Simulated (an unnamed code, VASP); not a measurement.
## Cross-check of H2C5 (C(110) slab, H on both faces) between VASP and the unnamed code

Wanted: the spread between two codes on one cell, functional and k mesh. The cell is taken from a series of runs on this material, whose earlier steps may have relaxed, scaled, displaced or heated it; both programs get it as it stands.

Calculated with the unnamed code; plane waves, with VASP 6.6.1 beside it; PBE with D3(BJ).

## Step 1: Set-up

The cell holds 210 atoms: 150 C and 60 H. Its edges and angles: a = 12.611 Å, b = 10.701 Å, c = 16.824 Å, α = 90.0°, β = 90.0°, γ = 90.0°. It derives from C (diamond-structure). As first built, before any earlier steps moved the atoms or strained the cell (in the runner's words): diamond-structure C (a = 3.567 A), (110) slab of 5 atomic planes, 5 x 3 surface cells, H on the broken bonds of both faces; displaced by a Gaussian of 0.02 A. Vacuum lies along c.

## Step 2: unnamed code: single point, PBE with D3(BJ)

The unnamed code runs on its default PAW (the set named soft_2) files.

With cell and atoms fixed, the geometry can't cause a difference; cores, projectors, grids and the points listed under the comparison can.

The input, input.yaml:

```yaml
crystal:
  lattice:
    - [12.61125, 0.0, 0.0]
    - [0.0, 10.701, 0.0]
    - [0.0, 0.0, 16.82446]
  atoms:
    - { symbol: C, position: [0.90005, 0.16548, 0.34901] }
    - { symbol: C, position: [0.00114, 0.08398, 0.35019] }
    - { symbol: C, position: [0.99968, 0.99988, 0.42574] }
    - { symbol: C, position: [0.90261, 0.25105, 0.42522] }
    - { symbol: C, position: [0.89751, 0.16807, 0.50141] }
    - { symbol: C, position: [0.9995, 0.08571, 0.50029] }
    - { symbol: C, position: [0.99882, 0.00189, 0.57494] }
    - { symbol: C, position: [0.89947, 0.24786, 0.57636] }
    - { symbol: C, position: [0.9011, 0.16902, 0.6503] }
    - { symbol: C, position: [0.00054, 0.08319, 0.64943] }
    - { symbol: C, position: [0.10044, 0.16602, 0.35211] }
    - { symbol: C, position: [0.1997, 0.08534, 0.35041] }
    - { symbol: C, position: [0.19938, 0.00174, 0.42562] }
    - { symbol: C, position: [0.10172, 0.24752, 0.4232] }
    - { symbol: C, position: [0.10173, 0.17061, 0.50148] }
    - { symbol: C, position: [0.19924, 0.08455, 0.49981] }
    - { symbol: C, position: [0.20268, 0.99958, 0.57535] }
    - { symbol: C, position: [0.10078, 0.25413, 0.57634] }
    - { symbol: C, position: [0.09857, 0.16814, 0.65147] }
    - { symbol: C, position: [0.2018, 0.08391, 0.64821] }
    - { symbol: C, position: [0.89991, 0.50073, 0.35003] }
    - { symbol: C, position: [0.00129, 0.41677, 0.34951] }
    - { symbol: C, position: [0.99913, 0.33191, 0.42428] }
    - { symbol: C, position: [0.90123, 0.58673, 0.42378] }
    - { symbol: C, position: [0.90258, 0.49776, 0.49838] }
    - { symbol: C, position: [0.99846, 0.41801, 0.49932] }
    - { symbol: C, position: [0.00248, 0.33866, 0.57518] }
    - { symbol: C, position: [0.90075, 0.58478, 0.57795] }
    - { symbol: C, position: [0.89813, 0.49636, 0.64879] }
    - { symbol: C, position: [0.99788, 0.41842, 0.65088] }
[... 174 atom lines left out ...]
    - { symbol: H, position: [0.50207, 0.89303, 0.70335] }
    - { symbol: H, position: [0.59844, 0.69289, 0.70405] }
    - { symbol: H, position: [0.70366, 0.89464, 0.30031] }
    - { symbol: H, position: [0.8003, 0.69693, 0.29542] }
    - { symbol: H, position: [0.70117, 0.89073, 0.70266] }
    - { symbol: H, position: [0.80016, 0.69525, 0.70139] }
kpoints:
  mp_grid: { grid: [1, 1, 1] }
hamiltonian:
  xc: pbe
  dispersion: d3bj
scf:
  occupations: { method: fixed }
output:
  forces: true
```

Launch:

```console
$ dft run input.yaml --threads 8 --pin off --max-ram 15872MiB --backend cpu --events-out ev --progress --plain --runs-dir out
```

Numbers of over 12 decimals in the logs are rounded to 6 here.

What it wrote:

```text
Engine: dft, aarch64-unknown-linux-gnu
Pseudopotentials: kind: paw
Pseudopotential: C, paw, valence charge 4, recommended cutoff 420 eV (normal), C.paw
Pseudopotential: H, paw, valence charge 1, recommended cutoff 420 eV (normal), H.paw
Functional definition: PBE
  parameter kappa = 0.804
  parameter beta = 0.066725
  exchange = pbe_x(kappa = kappa, mu = beta*pi^2/3)
  correlation = pbe_c(beta = beta)
Crystal: 210 atoms, lattice volume = 2270.511 Å³
Basis set: ecut = 420 eV, 44373 PW (Γ), exchange–correlation on 180×144×240 points (8 copies of the dense FFT grid, shifted against one another)
Bands: 540, of which v1, the nominal top of the filled ones, is band 330 counted from 1 (329 counted from 0)
Symmetry: 1 space group operations
Space group: P1 (ITA 1), of the structure as read, at distance tolerance 1.3e-4 Å
k-points: 1
Non-local potential: C, projectors of the file, l = 0: 2, l = 1: 2, l = 2: 1
Non-local potential: H, projectors of the file, l = 0: 2, l = 1: 1
PAW form: soft (Blöchl's): semilocal exchange-correlation on the pseudo side does not see the compensation charge
PAW one-centre angular grid: C, 110 points (default); XC on 64 Gauss nodes
PAW one-centre angular grid: H, 110 points (default); XC on 64 Gauss nodes
Initial density: superposition of atomic densities (neutral atoms: chi_scale 0, normalization atom), corrected by the library's trained network
Initial wavefunctions: pseudopotential atomic-orbital guess
Functional: x = pbe(κ = 0.804, μ = 0.219515), c = pbe(β = 0.066725)
SCF iter   1: F=—  HF=-38606.757488 eV  |F-HF|=—  |Δ(HF+E_count)|=         —  Δρ=4.42e-3  dr2=1.28e0  ethr=1.77e-3  ⟨swp⟩=9.0  Hψ=2081  notcnv=0  defer=208
preconditioner: auto → Resta (q_TF=auto, 2.221 Å⁻¹)  ε∞=2.4  [insulator: Δε(μ)=2.547 eV  Ē_g=16.802 eV  n_scr=432 (ndim 8)  ℏωp=20.0 eV  f_vac=0.472  ε∞_Penn≈2.4  vacuum switching on, ρ_ref=2.0e-2 e/Å³]
SCF iter   2: F=—  HF=-38606.517813 eV  |F-HF|=—  |Δ(HF+E_count)|=   2.40e-1  Δρ=2.96e-3  dr2=1.59e-1  ethr=1.94e-4  ⟨swp⟩=4.0  Hψ=873  notcnv=0  defer=208
SCF iter   3: F=—  HF=-38606.502053 eV  |F-HF|=—  |Δ(HF+E_count)|=   1.58e-2  Δρ=1.11e-3  dr2=3.08e-2  ethr=2.41e-5  ⟨swp⟩=6.0  Hψ=673  notcnv=0  defer=100
automatic band count: iteration 3 solves 432 bands in place of 540: the levels show a gap, and the empty bands left out lie too high to hold charge; the band table lists the bands solved (type scf.n_extra_bands for more)
SCF iter   4: F=—  HF=-38606.500045 eV  |F-HF|=—  |Δ(HF+E_count)|=   2.01e-3  Δρ=1.80e-4  dr2=6.41e-4  ethr=4.66e-6  ⟨swp⟩=6.0  Hψ=558  notcnv=0  defer=100
SCF iter   5: F=—  HF=-38606.500381 eV  |F-HF|=—  |Δ(HF+E_count)|=   3.37e-4  Δρ=7.56e-5  dr2=1.13e-4  ethr=9.71e-8  ⟨swp⟩=4.0  Hψ=673  notcnv=0  defer=100
SCF iter   6: F=—  HF=-38606.500412 eV  |F-HF|=—  |Δ(HF+E_count)|=   3.02e-5  Δρ=1.70e-5  dr2=4.56e-6  ethr=1.71e-8  ⟨swp⟩=2.0  Hψ=660  notcnv=0  defer=100
SCF iter   7: F=—  HF=-38606.502840 eV  |F-HF|=—  |Δ(HF+E_count)|=   2.43e-3  Δρ=4.76e-6  dr2=4.99e-7  ethr=6.92e-10  ⟨swp⟩=2.0  Hψ=762  notcnv=0  defer=100
SCF iter   8: F=-38606.502840 eV  HF=-38606.502840 eV  |F-HF|=1.59e-8  |Δ(HF+E_count)|=   1.77e-8  Δρ=1.02e-6  dr2=1.68e-8  ethr=1.52e-11  ⟨swp⟩=4.0  Hψ=1424  notcnv=0
SCF 1 converged in 8 iterations: F = -38606.502840 eV  dr2 = 1.68e-8
  greatest PAW one-centre occupation: 0.658 electrons in one spin orbital (limit 2), on the C atom at site 110 (counted from 0), in its partial waves of l = 0
SCF converged after 8 iterations
Free energy (F): -38606.502840 eV
Harris-Foulkes:  -38606.502840 eV  (|F-HF|=1.59e-8)
Internal energy: -38606.502840 eV  (E = F + TS)
E sigma→0 (E₀):  -38606.502840 eV
Fermi energy:    3.302885 eV
--- Per-component energies (eV) ---
  E_band       = -3438.488255
  E_kinetic    = 14704.546875
  E_local      = -290673.662364  (includes V_loc(G=0)·N_el)
  E_nonlocal   = 4116.064104
  E_hartree    = 139619.611579
  E_xc         = -7854.796302
  E_vxc        = -9774.941132  (∫ρ·V_xc dr)
  E_paw        = -14923.917041  (= ΣΔE_a)
  E_vpaw       = -1049.631694  (= ΣTr[D̂ρ^β])
  E_aug_tail   = -0.082633  (compensation charges beyond the density's cutoff)
  E_ewald      = 116431.423233
  E_disp       = -25.690291  (pairwise vdW)
  E_smearing   = -0.000000  (= −TS)
  E_closure    = -0.000000  (closes the sum)
  Σ components = -38606.502840   (vs F -38606.502840, Δ=0.00e0)
--- Forces (eV/Å), atoms counted from 1 ---
  atom   1  C      0.41465311    -0.68075901     2.18828309
  atom   2  C     -0.75025402     0.33544528     0.20004454
  atom   3  C      0.42785886     0.61475883    -0.32789762
  atom   4  C     -2.13300949    -0.76521874    -0.27658640
  atom   5  C      1.27452162    -0.57473120    -0.85511126
  atom   6  C      0.16969960    -0.09952211     0.28771267
  atom   7  C     -0.20498731    -0.08026931     0.28467650
  atom   8  C      0.60096413     1.66134490    -0.55018778
[...]
atom  46  C      0.53995973    -1.23484738    -0.64684483
  atom  47  C      0.63574176    -0.02942045     0.55293188
  atom  48  C     -0.47245622     1.00729712    -2.14767455
  atom  49  C     -1.52073861     0.78073651     3.53635305
  atom  50  C      1.27794698     0.56258671    -0.27204706
  atom  51  C      0.81520994    -0.48438310     1.14424545
  atom  52  C     -1.66470400     1.00905984     0.84214999
  atom  53  C     -0.47206719     1.70084118    -0.25831507
  atom  54  C     -1.02200234    -1.40751141    -1.44927322
  atom  55  C      1.19299033    -0.68161094    -0.03335103
  atom  56  C     -2.09358668    -0.05279577     0.17826447
  atom  57  C     -0.37168183    -0.71207642     1.10658682
  atom  58  C      0.52044680    -0.12228571    -0.81587600
  atom  59  C     -0.89097046    -1.24394235     0.82861091
  atom  60  C      0.25052266     2.82676394    -2.03620859
  atom  61  C     -1.23206564    -0.37479527    -0.15918016
[...]
atom 203  H      0.05334169    -0.64480802     0.49247538
  atom 204  H     -0.26684643     0.04026339    -0.27610129
  atom 205  H     -0.22175680    -0.04481807    -0.11698441
  atom 206  H     -0.01648892    -0.22000784     0.73388800
  atom 207  H     -0.31547564     0.63848624    -1.39961481
  atom 208  H     -0.12083833    -0.57614109    -0.79911994
  atom 209  H     -0.09027585     0.79096713     1.13451538
  atom 210  H     -0.00004200    -1.69380113     2.71662093
  max |Σ_I F_I| component: 1.12e-5 eV/Å
```

Elapsed: 14 s, on 8 threads of Arm Neoverse V2, shared host; peak memory 3 GiB.

## Step 3: VASP: single point, PBE with D3(BJ)

The same cell, functional and mesh now go to VASP, with its own data sets.

Lines of VASP's logs that name or quote its potential files are left out.

The input, INCAR:

```
SYSTEM = H2C5
PREC = Accurate
ENCUT = 520
EDIFF = 1E-06
NELM = 120
ISMEAR = 0
SIGMA = 0.01
LREAL = Auto
ALGO = Normal
GGA = PE
IVDW = 12
NBANDS = 477
LORBIT = 11
LWAVE = .FALSE.
LCHARG = .FALSE.
ISIF = 2
LASPH = .TRUE.
GGA_COMPAT = .FALSE.
EFERMI = MIDGAP
```

The input, POSCAR:

```
H2C5
1.0
   12.6112500000      0.0000000000      0.0000000000
    0.0000000000     10.7010000000      0.0000000000
    0.0000000000      0.0000000000     16.8244600000
C H
150 60
Direct
    0.9000500000      0.1654800000      0.3490100000
    0.0011400000      0.0839800000      0.3501900000
    0.9996800000      0.9998800000      0.4257400000
    0.9026100000      0.2510500000      0.4252200000
    0.8975100000      0.1680700000      0.5014100000
    0.9995000000      0.0857100000      0.5002900000
    0.9988200000      0.0018900000      0.5749400000
    0.8994700000      0.2478600000      0.5763600000
    0.9011000000      0.1690200000      0.6503000000
    0.0005400000      0.0831900000      0.6494300000
    0.1004400000      0.1660200000      0.3521100000
    0.1997000000      0.0853400000      0.3504100000
    0.1993800000      0.0017400000      0.4256200000
    0.1017200000      0.2475200000      0.4232000000
    0.1017300000      0.1706100000      0.5014800000
    0.1992400000      0.0845500000      0.4998100000
    0.2026800000      0.9995800000      0.5753500000
    0.1007800000      0.2541300000      0.5763400000
    0.0985700000      0.1681400000      0.6514700000
    0.2018000000      0.0839100000      0.6482100000
    0.8999100000      0.5007300000      0.3500300000
    0.0012900000      0.4167700000      0.3495100000
    0.9991300000      0.3319100000      0.4242800000
    0.9012300000      0.5867300000      0.4237800000
    0.9025800000      0.4977600000      0.4983800000
    0.9984600000      0.4180100000      0.4993200000
    0.0024800000      0.3386600000      0.5751800000
    0.9007500000      0.5847800000      0.5779500000
    0.8981300000      0.4963600000      0.6487900000
    0.9978800000      0.4184200000      0.6508800000
[... 174 atom lines left out ...]
    0.5020700000      0.8930300000      0.7033500000
    0.5984400000      0.6928900000      0.7040500000
    0.7036600000      0.8946400000      0.3003100000
    0.8003000000      0.6969300000      0.2954200000
    0.7011700000      0.8907300000      0.7026600000
    0.8001600000      0.6952500000      0.7013900000
```

The input, KPOINTS:

```
Automatic mesh
0
Gamma
1 1 1
0 0 0
```

The projector-augmented-wave data sets are C and H (PBE family, release 64).

Launch:

```console
$ export OMP_NUM_THREADS=3
$ mpirun -np 1 vasp_gam
```

What it wrote:

```text
[banner, memory and clock lines left out]
running    1 mpi-ranks, on    1 nodes
[...]
Offloading initialized ...    1 GPUs detected
[...]
LDA part: xc-table for (Slater+PW92), standard interpolation
 POSCAR, INCAR and KPOINTS ok, starting setup
[...]
entering main loop
       N       E                     dE             d eps       ncg     rms          rms(c)
DAV:   1     0.619136920152E+04    0.61914E+04   -0.34596E+05   970   0.131E+03
DAV:   2    -0.880252435169E+03   -0.70716E+04   -0.66755E+04  1356   0.324E+02
DAV:   3    -0.163430664890E+04   -0.75405E+03   -0.74643E+03  1204   0.108E+02
DAV:   4    -0.165967685045E+04   -0.25370E+02   -0.25273E+02  1292   0.220E+01
[...]
DAV:  21    -0.157438585465E+04   -0.53908E-05   -0.29627E-07   860   0.687E-04    0.339E-04
DAV:  22    -0.157438585593E+04   -0.12776E-05   -0.10307E-07   812   0.419E-04    0.171E-04
DAV:  23    -0.157438585608E+04   -0.14625E-06   -0.28026E-08   868   0.221E-04
   1 F= -.16000740E+04 E0= -.16000740E+04  d E =0.000000E+00
```

OUTCAR, selected parts (step 3):

```text
  FREE ENERGIE OF THE ION-ELECTRON SYSTEM (eV)
  ---------------------------------------------------
  free  energy   TOTEN  =     -1600.0739627210 eV

  energy  without entropy=    -1600.0739627210  energy(sigma->0) =    -1600.07396272
```

## Step 4: Side by side

Known differences besides the potentials themselves: fixed occupations in the unnamed code, narrow Gaussian smearing in VASP; the cutoff is 420 eV in the unnamed code and 520 eV in VASP (PREC = Accurate, projectors in real space). Total energies have different zeros and are not compared.

Both answers:

| quantity | unnamed code | VASP | difference |
| --- | --- | --- | --- |
| gap on the k mesh (eV) | 2.107 | 2.109 | -0.002 |

Forces on 10 of the 210 atoms, those with the largest forces and the largest differences (eV/Å; atoms numbered as in POSCAR):

| atom | unnamed code x, y, z | VASP x, y, z |
| --- | --- | --- |
| C22 | -0.521, 2.847, 2.525 | -0.516, 2.846, 2.517 |
| C40 | -0.250, 2.224, -2.796 | -0.249, 2.204, -2.785 |
| C49 | -1.521, 0.781, 3.536 | -1.534, 0.775, 3.553 |
| C60 | 0.251, 2.827, -2.036 | 0.244, 2.816, -2.025 |
| C72 | 1.825, 2.475, 2.495 | 1.842, 2.473, 2.477 |
| C114 | -0.860, 1.112, 2.484 | -0.873, 1.126, 2.505 |
| C149 | 0.517, -3.281, -0.883 | 0.518, -3.283, -0.874 |
| C150 | -0.607, 3.445, -4.144 | -0.615, 3.439, -4.133 |
| H173 | 0.402, -0.510, -0.251 | 0.400, -0.496, -0.228 |
| H201 | 0.008, -0.525, -0.165 | 0.009, -0.510, -0.143 |

The forces differ by 9.7 meV/Å r.m.s., which is 1.0 % of the r.m.s. force of 0.999 eV/Å (both taken over all components). A gap on the mesh is an upper bound, since the band edges may lie between its points. Where the cell holds vacuum, a pressure given here is an average over it and none of the material.

## Step 5: Summary of results

```json
{
  "r.m.s. force difference (single point, PBE with D3(BJ))": "0.97 % of the r.m.s. force"
}
```

In words: The r.m.s. force difference is 0.97 % of the r.m.s. force (single point, PBE with D3(BJ)), within the 3 % picked in this series as the mark of a large difference. How closely two codes agree says nothing of how well the functional describes the real material.

[Lines on the potential files, build, host, timing and source positions are cut from VASP's logs without a mark.]

[Logs are printed without paths, hosts, clocks, repeated set-up lines and the standing remarks that a program may print on its own settings, such as how far it seeks lower states.]

[Hosts, paths, dates, database ids (printed as entryN), source tags and the programs' standing remarks are cut or masked in the printed files.]

[VASP runs that did not converge can be left out without a line of their own.]
